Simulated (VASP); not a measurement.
# LaGaBiAs: structure and properties in VASP

Aim: relax LaGaBiAs, then compute properties on the relaxed cell. The steps: rough relaxation of the start cell, full relaxation (r2SCAN + D4), single point with fields (r2SCAN + D4), band structure (r2SCAN + D4), density of states (r2SCAN + D4), field gradients at the nuclei (r2SCAN + D4) and band structure (r2SCAN + D4 + SOC). The cell is invented: it takes the structure of a Materials Project entry for InGaAs2 (space group 160 there), with some of its atoms replaced by other elements, volume scaled by an estimate. It may not be a known or stable phase.

Calculated with VASP 6.6.1; r2SCAN with D4; plane waves and PAW (Bi_d, La, As, Ga_d).

## (1) Starting point

Before any relaxation, the start is as follows. The structure is trigonal, space group R3m (No. 160). The conventional cell has a = 4.290 Å, b = 4.290 Å, c = 21.000 Å, α = 90.00°, β = 90.00°, γ = 120.00°. Nearest to Bi lie 1 Ga at 2.52 Å and 3 La at 2.66 Å. La has 3 Bi at 2.66 Å and 1 As at 2.71 Å nearest. As has 3 Ga at 2.60 Å and 1 La at 2.71 Å nearest. Ga has 1 Bi at 2.52 Å and 3 As at 2.60 Å nearest. It derives from InGaAs2. it takes the structure of a Materials Project entry for InGaAs2 (space group 160 there), with some of its atoms replaced by other elements, volume scaled by an estimate. Farther neighbours are not listed.

As a file:

```cif
data_structure
_symmetry_space_group_name_H-M 'P 1'
_symmetry_Int_Tables_number 1
_cell_length_a 7.4252
_cell_length_b 7.4252
_cell_length_c 7.4252
_cell_angle_alpha 33.580
_cell_angle_beta 33.580
_cell_angle_gamma 33.580
_cell_volume 111.55
loop_
_atom_site_label
_atom_site_type_symbol
_atom_site_fract_x
_atom_site_fract_y
_atom_site_fract_z
_atom_site_occupancy
Bi1 Bi 0.00475 0.00475 0.00475 1
La2 La 0.62486 0.62486 0.62486 1
As3 As 0.49560 0.49560 0.49560 1
Ga4 Ga 0.12479 0.12479 0.12479 1
```

## (2) Rough relaxation of the start cell

The start is only an estimate, so a cheap relaxation brings it near a minimum before any careful run. r2SCAN adds the kinetic-energy density, costs more than a GGA and is run with LASPH. A dispersion term adds the long-range attraction that semilocal functionals lack. D4 lets the coefficients depend on atomic charges too.

The input, INCAR:

```
SYSTEM = LaGaBiAs
PREC = Normal
ENCUT = 400
EDIFF = 1E-05
NELM = 60
ISMEAR = -1
SIGMA = 0.05
LREAL = .FALSE.
ALGO = Normal
METAGGA = R2SCAN
IVDW = 13
VDW_S6 = 1
VDW_S8 = 0.6018749
VDW_A1 = 0.51559235
VDW_A2 = 5.77342911
LASPH = .TRUE.
NBANDS = 28
LORBIT = 11
LWAVE = .FALSE.
LCHARG = .FALSE.
KPAR = 2
IBRION = 2
NSW = 40
ISIF = 3
EDIFFG = -0.04
```

The input, POSCAR:

```
LaGaBiAs
1.0
    2.1448770000      1.2383450000      6.9999240000
   -2.1448770000      1.2383450000      6.9999240000
    0.0000000000     -2.4766900000      6.9999240000
Bi La As Ga
1 1 1 1
Direct
    0.0047500000      0.0047500000      0.0047500000
    0.6248580000      0.6248580000      0.6248580000
    0.4956040000      0.4956040000      0.4956040000
    0.1247890000      0.1247890000      0.1247890000
```

The input, KPOINTS:

```
Automatic mesh
0
Gamma
5 5 5
0 0 0
```

PAW data sets: Bi_d, La, As and Ga_d (PBE family, release 64).

Launch:

```sh
$ mpirun -np 2 vasp_std
```

Log:

```text
[banner, memory and clock lines left out]
running    2 mpi-ranks, on    1 nodes
 distrk:  each k-point on    1 cores,    2 groups
 distr:  one band on    1 cores,    1 groups

 POSCAR found type information on POSCAR BiLaAsGa
 POSCAR found :  4 types and       4 ions
|                                                                             |
|               ----> ADVICE to this user running VASP <----                  |
|                                                                             |
|     You enforced a specific xc type in the INCAR file but a different       |
|     [... a line on the potential file left out ...]
|     I HOPE YOU KNOW WHAT YOU ARE DOING!                                     |
|                                                                             |

 LDA part: xc-table for (None), standard interpolation
 POSCAR, INCAR and KPOINTS ok, starting setup
 FFT: planning ... GRIDC
 FFT: planning ... GRID_SOFT
 FFT: planning ... GRID
 WAVECAR not read
 entering main loop
       N       E                     dE             d eps       ncg     rms          rms(c)
DAV:   1     0.324174598282E+03    0.32417E+03   -0.17453E+04  1064   0.194E+03
DAV:   2    -0.460562660021E+02   -0.37023E+03   -0.35355E+03  1232   0.441E+02
DAV:   3    -0.116368660086E+03   -0.70312E+02   -0.67196E+02  1464   0.203E+02
DAV:   4    -0.121993494832E+03   -0.56248E+01   -0.55618E+01  1908   0.532E+01
DAV:   5    -0.122358386817E+03   -0.36489E+00   -0.36433E+00  1712   0.988E+00    0.726E+00
DAV:   6    -0.112431048121E+03    0.99273E+01   -0.61291E+00  1704   0.279E+01    0.361E+00
DAV:   7    -0.112428600670E+03    0.24475E-02   -0.13100E+00  1864   0.805E+00    0.197E+00
DAV:   8    -0.112437313909E+03   -0.87132E-02   -0.15873E-01  1880   0.281E+00    0.561E-01
DAV:   9    -0.112439384681E+03   -0.20708E-02   -0.16522E-02  1680   0.136E+00    0.201E-01
DAV:  10    -0.112440193248E+03   -0.80857E-03   -0.28996E-03  1784   0.438E-01    0.867E-02
DAV:  11    -0.112440318477E+03   -0.12523E-03   -0.77600E-04  2096   0.235E-01    0.296E-02
DAV:  12    -0.112440325998E+03   -0.75215E-05   -0.91471E-05  1648   0.551E-02
   1 F= -.11298440E+03 E0= -.11298190E+03  d E =-.112984E+03
 curvature:   0.00 expect dE= 0.000E+00 dE for cont linesearch  0.000E+00
 trial: gam= 0.00000 g(F)=  0.175E+01 g(S)=  0.872E+01 ort = 0.000E+00 (trialstep = 0.100E+01)
 search vector abs. value=  0.105E+02
 bond charge predicted
       N       E                     dE             d eps       ncg     rms          rms(c)
DAV:   1    -0.221851796564E+03   -0.10941E+03   -0.43998E+03  1368   0.102E+03    0.928E+01
DAV:   2    -0.219150813808E+03    0.27010E+01   -0.47399E+03  1424   0.577E+02    0.386E+01
DAV:   3    -0.161494560022E+03    0.57656E+02   -0.28743E+02  1688   0.119E+02    0.273E+01
DAV:   4    -0.123691262126E+03    0.37803E+02   -0.12818E+02  1392   0.588E+01    0.148E+01
DAV:   5    -0.114440743921E+03    0.92505E+01   -0.77830E+01  1840   0.474E+01    0.618E+00
DAV:   6    -0.114474667476E+03   -0.33924E-01   -0.15147E+01  1784   0.282E+01    0.377E+00
DAV:   7    -0.114479674563E+03   -0.50071E-02   -0.39599E+00  1944   0.866E+00    0.176E+00
DAV:   8    -0.114300214026E+03    0.17946E+00   -0.91113E-01  1592   0.531E+00    0.700E-01
DAV:   9    -0.114314085239E+03   -0.13871E-01   -0.11906E-01  1840   0.191E+00    0.293E-01
DAV:  10    -0.114318733261E+03   -0.46480E-02   -0.35256E-02  1648   0.986E-01    0.176E-01
DAV:  11    -0.114318509852E+03    0.22341E-03   -0.64372E-03  1912   0.440E-01    0.828E-02
DAV:  12    -0.114318550162E+03   -0.40310E-04   -0.13764E-03  1752   0.194E-01    0.200E-02
DAV:  13    -0.114318555795E+03   -0.56334E-05   -0.61528E-05  1812   0.618E-02
   2 F= -.11466065E+03 E0= -.11465370E+03  d E =-.167625E+01
[... from here on, the cycles between the ionic steps are left out ...]
   3 F= -.11554487E+03 E0= -.11553912E+03  d E =-.256047E+01
   4 F= -.11554612E+03 E0= -.11554039E+03  d E =-.256173E+01
   5 F= -.11554593E+03 E0= -.11554022E+03  d E =-.256154E+01
   6 F= -.11569012E+03 E0= -.11568433E+03  d E =-.144190E+00
   7 F= -.11593852E+03 E0= -.11593222E+03  d E =-.392586E+00
   8 F= -.11595049E+03 E0= -.11594398E+03  d E =-.404559E+00
   9 F= -.11599115E+03 E0= -.11598465E+03  d E =-.406569E-01
  10 F= -.11600582E+03 E0= -.11599949E+03  d E =-.553240E-01
  11 F= -.11602382E+03 E0= -.11601766E+03  d E =-.180017E-01
  12 F= -.11602382E+03 E0= -.11601766E+03  d E =-.180054E-01
  13 F= -.11602616E+03 E0= -.11602006E+03  d E =-.233379E-02
  14 F= -.11602630E+03 E0= -.11602021E+03  d E =-.247656E-02
 curvature:  -0.89 expect dE=-0.154E-02 dE for cont linesearch -0.176E-05
 trial: gam= 0.58980 g(F)=  0.568E-04 g(S)=  0.167E-02 ort =-0.806E-04 (trialstep = 0.138E+01)
 search vector abs. value=  0.278E-02
 bond charge predicted
       N       E                     dE             d eps       ncg     rms          rms(c)
DAV:   1    -0.115588536045E+03   -0.25444E-01   -0.11269E+00  1588   0.114E+01    0.955E-01
DAV:   2    -0.115572396339E+03    0.16140E-01   -0.13612E-01  1784   0.493E+00    0.421E-01
DAV:   3    -0.115567081829E+03    0.53145E-02   -0.20972E-02  1696   0.154E+00    0.894E-02
DAV:   4    -0.115567005134E+03    0.76695E-04   -0.19724E-03  1904   0.413E-01    0.559E-02
DAV:   5    -0.115566956287E+03    0.48847E-04   -0.29285E-04  1848   0.119E-01    0.223E-02
DAV:   6    -0.115566957588E+03   -0.13013E-05   -0.35851E-05  1284   0.456E-02
  15 F= -.11602638E+03 E0= -.11602027E+03  d E =-.776590E-04
 trial-energy change:   -0.000078  1 .order   -0.000596   -0.002323    0.001130
 step:   0.6214(harm=  0.9297)  dis= 0.00266  next Energy=  -116.026774 (dE=-0.475E-03)
 reached required accuracy - stopping structural energy minimisation
```

Run time: 6.3 min. Hardware: 2 MPI ranks of Intel Xeon 6975P-C (Granite Rapids), shared host; peak memory 0.54 GiB.

The logs omit lines about the potential files and the build; timing stands in the text.

OUTCAR, selected parts (step 2):

```text
ion  position               nearest neighbor table
   1  0.005  0.005  0.005-   4 2.52   2 2.66   2 2.66   2 2.66
   2  0.625  0.625  0.625-   1 2.66   1 2.66   1 2.66   3 2.71
   3  0.496  0.496  0.496-   4 2.60   4 2.60   4 2.60   2 2.71
   4  0.125  0.125  0.125-   1 2.52   3 2.60   3 2.60   3 2.60

  LATTYP: Found a trigonal (rhomboedric) cell.
 ALAT       =     7.4251553310
 COS(alpha) =     0.8331125444

 Subroutine GETGRP returns: Found  6 space group operations
 (whereof  6 operations were pure point group operations)

The static configuration has the point symmetry C_3v.

 Found     19 irreducible k-points:

   k-points           NKPTS =     19   k-points in BZ     NKDIM =     19   number of bands    NBANDS=     28

   dimension x,y,z NGX =    36 NGY =   36 NGZ =   36
   dimension x,y,z NGXF=    72 NGYF=   72 NGZF=   72

   ENCUT  =  400.0 eV  29.40 Ry    5.42 a.u.  12.11 12.11 12.11*2*pi/ulx,y,z

   NELECT =      44.0000    total number of electrons

 k-points in reciprocal lattice and weights: Automatic mesh
   0.00000000  0.00000000  0.00000000       0.008
   0.20000000  0.00000000  0.00000000       0.048
   0.40000000  0.00000000  0.00000000       0.048
   0.20000000  0.20000000  0.00000000       0.048
   0.40000000  0.20000000  0.00000000       0.096
  -0.40000000  0.20000000 -0.00000000       0.096
  -0.20000000  0.20000000  0.00000000       0.048
   0.40000000  0.40000000  0.00000000       0.048
  -0.40000000  0.40000000  0.00000000       0.048
[...]
0.40000000  0.40000000  0.40000000       0.016
  -0.40000000  0.40000000  0.40000000       0.048

 average (electrostatic) potential at core
       1-111.6240       2-105.4166       3 -54.2016       4 -70.8052

 E-fermi :   4.5380

 k-point     1 :       0.0000    0.0000    0.0000
  band No.  band energies     occupation
    ...
     19       3.2630      2.00000
     20       3.2630      2.00000
     21       3.8227      2.00000
     22       4.2816      1.98820
     23       4.2816      1.98820
     24       6.3185      0.00000
     25       6.6500      0.00000
     26       6.6500      0.00000
     27       6.7800      0.00000
     28       7.0641      0.00000

 k-point     2 :       0.2000    0.0000    0.0000
  band No.  band energies     occupation
    ...
     18       1.5596      2.00000
     19       2.7621      2.00000
     20       3.1704      2.00000
     21       3.4666      2.00000
     22       4.4191      1.83012
     23       5.3890      0.00000
     24       6.0359      0.00000
     25       6.5413      0.00000
     26       6.7352      0.00000
     27       6.9013      0.00000
    ...

 k-point     3 :       0.4000    0.0000    0.0000
  band No.  band energies     occupation
    ...
     18       1.8597      2.00000
     19       2.1801      2.00000
     20       2.5987      2.00000
     21       3.1925      2.00000
     22       4.4533      1.68964
     23       5.1963      0.00000
     24       5.7731      0.00000
     25       6.1616      0.00000
     26       6.6542      0.00000
     27       6.8228      0.00000
    ...

  DFT-D4 for vdW energy calculation

  Edisp (eV):   -0.45942

  Total      -0.06809    -0.06809    -0.10758     0.00000     0.00000    -0.00000
  in kB      -0.81517    -0.81517    -1.28795     0.00000     0.00000    -0.00000
  external pressure =       -0.97 kB  Pullay stress =        0.00 kB

  energy-cutoff  :      400.00
  volume of cell :      133.83
      direct lattice vectors                 reciprocal lattice vectors
     2.161888107  1.248166377  8.265773534     0.231279315  0.133529207  0.040326938
    -2.161888107  1.248166377  8.265773534    -0.231279315  0.133529207  0.040326938
     0.000000000 -2.496332753  8.265773534     0.000000000 -0.267058414  0.040326938

 POSITION                                       TOTAL-FORCE (eV/Angst)
 -----------------------------------------------------------------------------------
      0.00000      0.00000      0.46623         0.000000      0.000000      0.001164
      0.00000      0.00000     15.17732        -0.000000     -0.000000     -0.030772
      0.00000      0.00000     12.15102         0.000000     -0.000000      0.003786
      0.00000      0.00000      3.20211         0.000000     -0.000000      0.025822
 -----------------------------------------------------------------------------------
    total drift:                                0.000000     -0.000006     -0.035483

  FREE ENERGIE OF THE ION-ELECTRON SYSTEM (eV)
  ---------------------------------------------------
  free  energy   TOTEN  =      -116.0263764407 eV

  energy  without entropy=     -116.0141651498  energy(sigma->0) =     -116.02027080

 reached required accuracy - stopping structural energy minimisation

 total charge
# of ion       s       p       d       f       tot
--------------------------------------------------
    1        1.415   1.733   9.873   0.000  13.020
    2        2.011   5.631   0.806   0.120   8.569
    3        1.227   1.543   0.019   0.000   2.789
    4        0.877   0.625   9.969   0.000  11.472
--------------------------------------------------
tot          5.531   9.532  20.667   0.120  35.849

[... 3 further parts left out ...]
```

The k-mesh is coarse for a metal. This relaxation is a rough one on cheap settings, only to bring the start near its minimum. The PAW data sets were made with PBE, which is usual practice but a small mismatch for other functionals. After so large a change of volume the plane waves of the start cell no longer fit, so the final stress carries a basis-set error. The run keeps the 6 symmetry operations of its start, so it cannot find a distortion of lower symmetry.

Relaxation path:

| step | energy less that of the first step (eV) | largest force (eV/Å) | pressure (GPa) | volume (Å³) |
| --- | --- | --- | --- | --- |
| 1 | 0.0000 | 3.9841 | 22.29 | 111.55 |
| 2 | -1.6763 | 0.5269 | -5.97 | 186.66 |
| 3 | -2.5605 | 0.6369 | -0.95 | 150.92 |
| 4 | -2.5617 | 0.6819 | -0.77 | 150.06 |
| 5 | -2.5615 | 0.7238 | -0.54 | 149.21 |
| 6 | -2.7057 | 0.8024 | -0.89 | 147.51 |
| 7 | -2.9541 | 0.5720 | -1.63 | 142.09 |
| 8 | -2.9661 | 0.4214 | -1.70 | 140.52 |
| 9 | -3.0068 | 0.3517 | 1.26 | 128.67 |
| 10 | -3.0214 | 0.3688 | 0.16 | 132.44 |
| 11 | -3.0394 | 0.1680 | -0.03 | 132.98 |
| 12 | -3.0394 | 0.1583 | -0.06 | 132.97 |
| 13 | -3.0418 | 0.0484 | 0.17 | 132.73 |
| 14 | -3.0419 | 0.0274 | 0.24 | 132.65 |
| 15 | -3.0420 | 0.0308 | -0.10 | 133.83 |

| cell as run | before | after | change |
| --- | --- | --- | --- |
| a (Å) | 7.425 | 8.635 | +16.3 % |
| b (Å) | 7.425 | 8.635 | +16.3 % |
| c (Å) | 7.425 | 8.635 | +16.3 % |
| α (°) | 33.58 | 29.00 | -13.6 % |
| β (°) | 33.58 | 29.00 | -13.6 % |
| γ (°) | 33.58 | 29.00 | -13.6 % |
| volume (Å³/atom) | 27.89 | 33.46 | +20.0 % |

The atoms that moved most (Å, as changes of fractional coordinates times the final cell):

| atom | dx | dy | dz | length |
| --- | --- | --- | --- | --- |
| Bi1 | 0.000 | 0.000 | 0.348 | 0.348 |
| La2 | 0.000 | 0.000 | -0.317 | 0.317 |
| As3 | 0.000 | 0.000 | -0.139 | 0.139 |
| Ga4 | 0.000 | 0.000 | 0.108 | 0.108 |

Final coordinates:

```xyz
4
Lattice="2.1619 1.2482 8.2658 -2.1619 1.2482 8.2658 0.0000 -2.4963 8.2658" Properties=species:S:1:pos:R:3 pbc="T T T"
Bi    0.0000    0.0000    0.4662
La    0.0000    0.0000   15.1773
As    0.0000    0.0000   12.1510
Ga    0.0000    0.0000    3.2021
```

This step gave:

- electrons: 44
- bands: 28
- irreducible k-points: 19
- symmetry operations: 6
- free energy (TOTEN): -116.0264 eV
- energy at zero smearing: -116.0203 eV
- Fermi energy: 4.538 eV
- pressure: -0.09728 GPa
- metallic: yes
- SCF cycles over all ionic steps: 114

It ends with a largest force of 0.031 eV/Å and a pressure of -0.10 GPa.

[end of part 1 of 4]

[Lines on the potential files, build, host, timing and source positions are cut from VASP's logs without a mark.]

[Logs are printed without paths, hosts, clocks, repeated set-up lines and the standing remarks that a program may print on its own settings, such as how far it seeks lower states.]

[Hosts, paths, dates, database ids (printed as entryN), source tags and the programs' standing remarks are cut or masked in the printed files.]

[A measured line is paired with the nearest computed mode of its activity, which favours agreement.]

[In band tables of VASP the shares of atoms and orbitals are scaled to a sum of 1 inside the atoms' spheres.]
